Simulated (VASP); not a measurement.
Take BaTe (rock salt), without spin-orbit terms, in VASP with PAW potentials, and its band gap.

Question: One run gives 1.40 eV. Which level is it?
A. r2SCAN (own cell)
B. SCAN (own cell)
C. PBEsol (own cell)
D. r2SCAN+rVV10 (own cell)

Answer: C, PBEsol (own cell).  The others give 1.95 (r2SCAN (own cell)), 1.92 (SCAN (own cell)), 1.87 (r2SCAN+rVV10 (own cell)).

Only levels that ran to the end are used. Left out are those held back, those with too coarse a band path, GW runs whose mesh misses a band edge, hybrids' fits of cells that aren't cubic and levels without matching references; a question may draw on a part of the rest.

The compound is BaTe in the rock salt structure.
